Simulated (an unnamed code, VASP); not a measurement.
# Cross-check of Y2CO2 between VASP and the unnamed code

One calculation is typed for both programs; each brings its own data sets. How far apart do they land? The cell is taken from a series of runs on this material, whose earlier steps may have relaxed, scaled, displaced or heated it; both programs get it as it stands.

Calculated with the unnamed code; plane waves, with VASP 6.6.1 beside it; PBEsol.

### Step 1. The starting structure

The cell holds 5 atoms: 1 C, 2 Y and 2 O. Cell: a = 3.492 Å, b = 3.492 Å, c = 33.706 Å, α = 90.0°, β = 90.0°, γ = 120.0°. Vacuum lies along c.

### Step 2. VASP: zone-centre phonons, PBEsol

Second derivatives magnify differences that forces hide, and they need a tight electronic threshold.

Lines of VASP's logs that name or quote its potential files are left out.

The input, INCAR:

```
SYSTEM = Y2CO2
PREC = Accurate
ENCUT = 600
EDIFF = 1E-08
NELM = 120
ISMEAR = 1
SIGMA = 0.2
LREAL = .FALSE.
ALGO = Normal
GGA = PS
NBANDS = 25
LASPH = .TRUE.
LORBIT = 11
LWAVE = .FALSE.
LCHARG = .FALSE.
ISIF = 2
IBRION = 8
GGA_COMPAT = .FALSE.
NELMDL = -8
KPAR = 2
```

The input, POSCAR:

```
Y2CO2
1.0
    3.4919716954      0.0000000000      0.0000000000
   -1.7459858477      3.0241361975      0.0000000000
    0.0000000000      0.0000000000     33.7057879802
C Y O
1 2 2
Direct
    0.0000000000      0.0000000000      0.2966849494
    0.3333333333      0.6666666667      0.3485361879
    0.6666666667      0.3333333333      0.2448337109
    0.6666666667      0.3333333333      0.3706391467
    0.3333333333      0.6666666667      0.2227307521
```

The input, KPOINTS:

```
Automatic mesh
0
Gamma
12 12 1
0 0 0
```

Potentials, in the order of the species: C, Y_sv and O (PBE family, release 64).

The run is started by

```bash
$ mpirun -np 2 vasp_std
```

Numbers of over 12 decimals in the logs are rounded to 6 here.

The program printed:

```text
[banner, memory and clock lines left out]
running    2 mpi-ranks, on    1 nodes
 distrk:  each k-point on    1 cores,    2 groups
 distr:  one band on    1 cores,    1 groups

 POSCAR found type information on POSCAR C Y O
 POSCAR found :  3 types and       5 ions
|                                                                             |
|               ----> ADVICE to this user running VASP <----                  |
|                                                                             |
|     You enforced a specific xc type in the INCAR file but a different       |
|     [... a line on the potential file left out ...]
|     I HOPE YOU KNOW WHAT YOU ARE DOING!                                     |
|                                                                             |

 LDA part: xc-table for (Slater+PW92), standard interpolation
 POSCAR, INCAR and KPOINTS ok, starting setup
 FFT: planning ... GRIDC
 FFT: planning ... GRID_SOFT
 FFT: planning ... GRID
 WAVECAR not read
 entering main loop
       N       E                     dE             d eps       ncg     rms          rms(c)
DAV:   1     0.320875470019E+03    0.32088E+03   -0.18131E+04  1126   0.133E+03
DAV:   2     0.324695122712E+01   -0.31763E+03   -0.30994E+03  1310   0.303E+02
DAV:   3    -0.461903990861E+02   -0.49437E+02   -0.49018E+02  1352   0.105E+02
DAV:   4    -0.489737658142E+02   -0.27834E+01   -0.27670E+01  1569   0.250E+01
DAV:   5    -0.490531056070E+02   -0.79340E-01   -0.79322E-01  1379   0.410E+00
DAV:   6    -0.490565057083E+02   -0.34001E-02   -0.33999E-02  1572   0.812E-01
DAV:   7    -0.490565636177E+02   -0.57909E-04   -0.57908E-04  1396   0.111E-01
DAV:   8    -0.490565651098E+02   -0.14921E-05   -0.14921E-05  1547   0.172E-02    0.538E+01
DAV:   9    -0.428131234476E+02    0.62434E+01   -0.37926E+01  1014   0.365E+01    0.464E+01
DAV:  10    -0.428383135221E+02   -0.25190E-01   -0.11738E+01  1171   0.210E+01    0.213E+01
DAV:  11    -0.424272983346E+02    0.41102E+00   -0.43777E+00  1416   0.116E+01    0.303E+00
DAV:  12    -0.423631452020E+02    0.64153E-01   -0.61336E-01  1229   0.444E+00    0.973E-01
DAV:  13    -0.423588111490E+02    0.43341E-02   -0.40062E-02  1355   0.123E+00    0.465E-01
DAV:  14    -0.423567643418E+02    0.20468E-02   -0.36157E-03  1385   0.301E-01    0.200E-01
[...]
DAV:  25    -0.423574637605E+02   -0.53369E-05   -0.16205E-07  1207   0.120E-03    0.281E-04
DAV:  26    -0.423574679866E+02   -0.42261E-05   -0.10047E-07  1029   0.853E-04    0.212E-04
DAV:  27    -0.423574693331E+02   -0.13465E-05   -0.12444E-08  1010   0.397E-04    0.998E-05
DAV:  28    -0.423574703063E+02   -0.97323E-06   -0.17998E-09   873   0.227E-04    0.671E-05
DAV:  29    -0.423574706128E+02   -0.30650E-06    0.28411E-10   805   0.116E-04    0.405E-05
DAV:  30    -0.423574707439E+02   -0.13103E-06    0.69645E-10   810   0.880E-05    0.283E-05
DAV:  31    -0.423574707774E+02   -0.33583E-07    0.10412E-09   893   0.513E-05    0.238E-05
DAV:  32    -0.423574707820E+02   -0.45497E-08    0.11741E-09   899   0.264E-05
   1 F= -.42357471E+02 E0= -.42355652E+02  d E =-.545784E-02
 Linear response reoptimize wavefunctions to high precision
DAV:   1    -0.423574707867E+02   -0.47539E-08    0.12173E-09   730   0.191E-05
DAV:   2    -0.423574707868E+02   -0.18190E-10    0.12463E-09   766   0.816E-06
DAV:   3    -0.423574707868E+02   -0.21828E-10    0.12324E-09   649   0.455E-06
 Linear response DOF=           6
 Linear response progress:
  Degree of freedom:   1/  6
       N       E                     dE             d eps       ncg     rms          rms(c)
RMM:   1    -0.109525644423E+00   -0.10953E+00   -0.29945E-02  4488   0.990E-01
RMM:   2    -0.104816861521E+00    0.47088E-02   -0.68699E-03  4155   0.234E-01    0.250E-01
RMM:   3    -0.105313943457E+00   -0.49708E-03   -0.88767E-04  4142   0.929E-02    0.144E-01
RMM:   4    -0.105935203591E+00   -0.62126E-03   -0.37861E-04  4058   0.711E-02    0.212E-02
[...]
RMM:  23    -0.132823082162E+00   -0.13953E-08    0.11895E-07  2044   0.105E-05    0.576E-07
RMM:  24    -0.132823087219E+00   -0.50571E-08    0.64473E-08  1759   0.875E-06    0.398E-07
 first order change of Fermi-energy   0.13360E-01
 force on displaced ion       1 direction 3 :  -0.000  -0.000  -7.407
 Linear response progress:
  Degree of freedom:   3/  6
       N       E                     dE             d eps       ncg     rms          rms(c)
RMM:   1    -0.273782249583E+00   -0.27378E+00    0.29455E+00  4605   0.982E+00
RMM:   2    -0.254780608451E+00    0.19002E-01   -0.11613E-01  6546   0.165E+00    0.778E-01
RMM:   3    -0.256429489963E+00   -0.16489E-02   -0.13731E-02  7765   0.498E-01    0.506E-01
RMM:   4    -0.256974528941E+00   -0.54504E-03   -0.25755E-03  8953   0.210E-01    0.338E-02
RMM:   5    -0.257009517509E+00   -0.34989E-04   -0.51070E-04  9331   0.803E-02    0.217E-02
RMM:   6    -0.256960782987E+00    0.48735E-04   -0.13253E-04  9523   0.365E-02    0.112E-02
RMM:   7    -0.256883956979E+00    0.76826E-04   -0.89136E-05  9546   0.177E-02    0.585E-03
RMM:   8    -0.256850212476E+00    0.33745E-04   -0.45683E-05  9739   0.920E-03    0.179E-03
RMM:   9    -0.256843678733E+00    0.65337E-05   -0.37951E-05  9861   0.501E-03    0.821E-04
RMM:  10    -0.256842872415E+00    0.80632E-06   -0.27448E-05  9852   0.297E-03    0.824E-04
[...]
Degree of freedom:   4/  6
       N       E                     dE             d eps       ncg     rms          rms(c)
RMM:   1    -0.400880983824E+00   -0.40088E+00    0.23627E+00  1241   0.890E+00
RMM:   2    -0.392004771230E+00    0.88762E-02   -0.12242E-01  1660   0.158E+00    0.383E-01
RMM:   3    -0.394038598123E+00   -0.20338E-02   -0.16803E-02  1826   0.555E-01    0.278E-01
RMM:   4    -0.394475952893E+00   -0.43735E-03   -0.36073E-03  2210   0.229E-01    0.164E-01
RMM:   5    -0.394687462355E+00   -0.21151E-03   -0.76471E-04  2142   0.129E-01    0.410E-02
RMM:   6    -0.394581008030E+00    0.10645E-03   -0.48632E-04  2237   0.585E-02    0.179E-02
RMM:   7    -0.394531973140E+00    0.49035E-04   -0.16176E-05  2393   0.260E-02    0.978E-03
RMM:   8    -0.394506445457E+00    0.25528E-04   -0.92043E-05  2330   0.145E-02    0.306E-03
RMM:   9    -0.394499745893E+00    0.66996E-05   -0.93468E-05  2416   0.782E-03    0.121E-03
RMM:  10    -0.394499912834E+00   -0.16694E-06   -0.48064E-06  2404   0.476E-03    0.105E-03
RMM:  11    -0.394511392221E+00   -0.11479E-04   -0.45494E-05  2323   0.402E-03    0.709E-04
RMM:  12    -0.394520855276E+00   -0.94631E-05   -0.28988E-05  2398   0.294E-03    0.736E-04
RMM:  13    -0.394521661313E+00   -0.80604E-06   -0.34903E-05  2344   0.185E-03    0.291E-04
RMM:  14    -0.394523757639E+00   -0.20963E-05   -0.19479E-05  2405   0.124E-03    0.142E-04
[...]
RMM:  21    -0.394525146619E+00   -0.17817E-06    0.13269E-06  2228   0.131E-04    0.760E-06
RMM:  22    -0.394525189897E+00   -0.43278E-07    0.20491E-06  2180   0.106E-04    0.638E-06
RMM:  23    -0.394525221323E+00   -0.31426E-07    0.19263E-06  2213   0.858E-05    0.354E-06
RMM:  24    -0.394525231038E+00   -0.97147E-08    0.24418E-06  2147   0.770E-05    0.343E-06
RMM:  25    -0.394525226382E+00    0.46557E-08    0.24625E-06  2223   0.653E-05    0.212E-06
RMM:  26    -0.394525209121E+00    0.17261E-07    0.32780E-06  2285   0.581E-05    0.198E-06
RMM:  27    -0.394525216511E+00   -0.73901E-08    0.32092E-06  2285   0.531E-05    0.194E-06
RMM:  28    -0.394525215919E+00    0.59238E-09    0.33405E-06  2170   0.499E-05    0.229E-06
 first order change of Fermi-energy   0.32571E+01
 force on displaced ion       2 direction 3 :   0.000  -0.000 -10.854
 Linear response progress:
  Degree of freedom:   5/  6
       N       E                     dE             d eps       ncg     rms          rms(c)
RMM:   1    -0.382693713904E+00   -0.38269E+00    0.10253E-01  8495   0.326E+00
RMM:   2    -0.359551948230E+00    0.23142E-01   -0.24241E-02  7082   0.702E-01    0.910E-01
RMM:   3    -0.361281019667E+00   -0.17291E-02   -0.49067E-03  7758   0.260E-01    0.529E-01
RMM:   4    -0.363287347450E+00   -0.20063E-02   -0.12229E-03  7305   0.179E-01    0.254E-02
RMM:   5    -0.363182747249E+00    0.10460E-03   -0.42333E-04  8646   0.639E-02    0.202E-02
RMM:   6    -0.363172377525E+00    0.10370E-04   -0.59482E-05  8903   0.228E-02    0.200E-02
RMM:   7    -0.363164687619E+00    0.76899E-05   -0.53319E-05  9351   0.858E-03    0.176E-02
RMM:   8    -0.363124579481E+00    0.40108E-04   -0.24960E-05  7235   0.128E-02    0.148E-02
RMM:   9    -0.363110154489E+00    0.14425E-04   -0.29642E-05  8381   0.467E-03    0.619E-03
RMM:  10    -0.363116091310E+00   -0.59368E-05   -0.13052E-05  8421   0.264E-03    0.137E-03
RMM:  11    -0.363121165385E+00   -0.50741E-05   -0.26570E-06  8791   0.136E-03    0.922E-04
RMM:  12    -0.363122368319E+00   -0.12029E-05    0.47441E-07  9289   0.601E-04    0.879E-04
RMM:  13    -0.363124175344E+00   -0.18070E-05   -0.15482E-06  8566   0.376E-04    0.556E-04
RMM:  14    -0.363124005322E+00    0.17002E-06   -0.24600E-07  8717   0.248E-04    0.101E-04
RMM:  15    -0.363124151920E+00   -0.14660E-06   -0.74198E-07  9584   0.119E-04    0.355E-05
RMM:  16    -0.363124269860E+00   -0.11794E-06   -0.24946E-07  9379   0.625E-05    0.196E-05
RMM:  17    -0.363124330074E+00   -0.60214E-07   -0.17290E-07  9278   0.423E-05    0.528E-06
RMM:  18    -0.363124334690E+00   -0.46157E-08   -0.14445E-09  9632   0.320E-05    0.540E-06
 first order change of Fermi-energy  -0.45127E-04
 force on displaced ion       4 direction 1 :  -9.823   0.003   0.001
 Linear response progress:
  Degree of freedom:   6/  6
       N       E                     dE             d eps       ncg     rms          rms(c)
RMM:   1    -0.406690917332E+00   -0.40669E+00    0.10956E-01  2051   0.305E+00
RMM:   2    -0.385985447990E+00    0.20705E-01   -0.23345E-02  1650   0.696E-01    0.532E-01
RMM:   3    -0.387106634941E+00   -0.11212E-02   -0.39078E-03  1913   0.230E-01    0.374E-01
RMM:   4    -0.388382050064E+00   -0.12754E-02   -0.14000E-03  1831   0.166E-01    0.619E-02
RMM:   5    -0.388124669027E+00    0.25738E-03   -0.44156E-04  1966   0.783E-02    0.285E-02
RMM:   6    -0.387994324130E+00    0.13034E-03   -0.66963E-05  2070   0.319E-02    0.184E-02
RMM:   7    -0.387870345886E+00    0.12398E-03   -0.23254E-05  2064   0.164E-02    0.697E-03
RMM:   8    -0.387846382541E+00    0.23963E-04   -0.14653E-05  2076   0.885E-03    0.356E-03
RMM:   9    -0.387827400703E+00    0.18982E-04    0.88314E-06  2181   0.446E-03    0.224E-03
RMM:  10    -0.387804824772E+00    0.22576E-04    0.12605E-05  2074   0.353E-03    0.159E-03
RMM:  11    -0.387799296921E+00    0.55279E-05    0.13025E-05  2164   0.300E-03    0.861E-04
RMM:  12    -0.387791173668E+00    0.81233E-05    0.55516E-06  2177   0.176E-03    0.429E-04
RMM:  13    -0.387784943621E+00    0.62300E-05    0.49546E-06  2217   0.144E-03    0.345E-04
RMM:  14    -0.387784403171E+00    0.54045E-06    0.31944E-06  2268   0.439E-04    0.225E-04
[...]
RMM:  22    -0.387784258223E+00   -0.69267E-08    0.61709E-07  1963   0.441E-05    0.361E-06
RMM:  23    -0.387784250025E+00    0.81987E-08    0.56646E-07  1961   0.370E-05    0.122E-06
RMM:  24    -0.387784251329E+00   -0.13046E-08    0.52753E-07  1944   0.302E-05    0.736E-07
RMM:  25    -0.387784252346E+00   -0.10167E-08    0.54022E-07  1993   0.257E-05    0.782E-07
RMM:  26    -0.387784252744E+00   -0.39808E-09    0.49798E-07  2071   0.224E-05    0.467E-07
RMM:  27    -0.387784253361E+00   -0.61678E-09    0.54529E-07  1936   0.213E-05    0.252E-07
RMM:  28    -0.387784253271E+00    0.89767E-10    0.54941E-07  1810   0.204E-05    0.157E-07
RMM:  29    -0.387784253274E+00   -0.26989E-11    0.54615E-07  1779   0.202E-05    0.513E-08
 first order change of Fermi-energy  -0.28954E+01
 force on displaced ion       4 direction 3 :  -0.000   0.000  -9.021
 Linear response finished
```

(Continued in part 2 of 3.)

[Lines on the potential files, build, host, timing and source positions are cut from VASP's logs without a mark.]

[Logs are printed without paths, hosts, clocks, repeated set-up lines and the standing remarks that a program may print on its own settings, such as how far it seeks lower states.]

[Hosts, paths, dates, database ids (printed as entryN), source tags and the programs' standing remarks are cut or masked in the printed files.]

[VASP runs that did not converge can be left out without a line of their own.]
